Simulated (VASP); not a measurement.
A convergence study with VASP on LiH (space group no. 225 when undisturbed): one setting is varied, all else stays as given below, so the limit is that of these other settings. One atom is moved off its site, so that forces are finite.

```
CELL_PARAMETERS angstrom
      0.00000     2.05020     2.05020
      2.05020     0.00000     2.05020
      2.05020     2.05020     0.00000
ATOMIC_POSITIONS crystal
  Li 0.01219 0.01219 0.98781
  H  0.50000 0.50000 0.50000
```

The numbers are results of PBE GGA, VASP's PBE PAW potentials (set 64) (plane waves; VASP), not measurements. The tightest run used: 400 eV cut-off, 18×18×18 Γ-centred mesh, Fermi-Dirac smearing of 0.050 eV, potentials Li_sv H.

Gaps are read on the run's mesh, which can miss a band edge.

Question: The settings run are 2×2×2 mesh; 3×3×3 mesh; 4×4×4 mesh; 5×5×5 mesh; 6×6×6 mesh; 7×7×7 mesh; 8×8×8 mesh; 9×9×9 mesh; 11×11×11 mesh; 12×12×12 mesh; 13×13×13 mesh; 15×15×15 mesh; 16×16×16 mesh; 18×18×18 mesh. From which on does the energy per atom stay within 0.01 eV/atom of the tightest run?

Answer: From 4×4×4 mesh on: it is off by 0.0069 there and by no more than 0.01 in any finer run, while 3×3×3 mesh is off by 0.0163.
| setting | E (eV/atom) | pressure (GPa) | gap on the mesh (eV) | irreducible k-points | difference judged (eV/atom) |
|---|---|---|---|---|---|
| 2×2×2 mesh | -2.7500 | 1.40 | 2.796 | 4 | 0.3243 |
| 3×3×3 mesh | -3.0905 | -5.87 | 5.954 | 6 | 0.0163 |
| 4×4×4 mesh | -3.0674 | -5.29 | 2.980 | 13 | 0.0069 |
| 5×5×5 mesh | -3.0747 | -5.49 | 3.963 | 18 | 0.0004 |
| 6×6×6 mesh | -3.0733 | -5.52 | 2.989 | 30 | 0.0010 |
| 7×7×7 mesh | -3.0738 | -5.53 | 3.465 | 40 | 0.0004 |
| 8×8×8 mesh | -3.0746 | -5.47 | 2.990 | 59 | 0.0004 |
| 9×9×9 mesh | -3.0744 | -5.49 | 3.273 | 75 | 0.0001 |
| 11×11×11 mesh | -3.0740 | -5.52 | 3.178 | 126 | 0.0002 |
| 12×12×12 mesh | -3.0742 | -5.51 | 2.990 | 163 | 0.0001 |
| 13×13×13 mesh | -3.0744 | -5.49 | 3.124 | 196 | 0.0001 |
| 15×15×15 mesh | -3.0743 | -5.50 | 3.091 | 288 | 0.0000 |
| 16×16×16 mesh | -3.0742 | -5.51 | 2.990 | 349 | 0.0000 |
| 18×18×18 mesh | -3.0743 | -5.50 | 2.990 | 480 | 0.0000 |

Left out are rungs that failed or repeat a setting and relaxations that didn't move; long series are thinned to 24 rows.

The structure is a typed LiH crystal (space group no. 225). The cell was not relaxed at this level, it is distorted from the ideal structure.
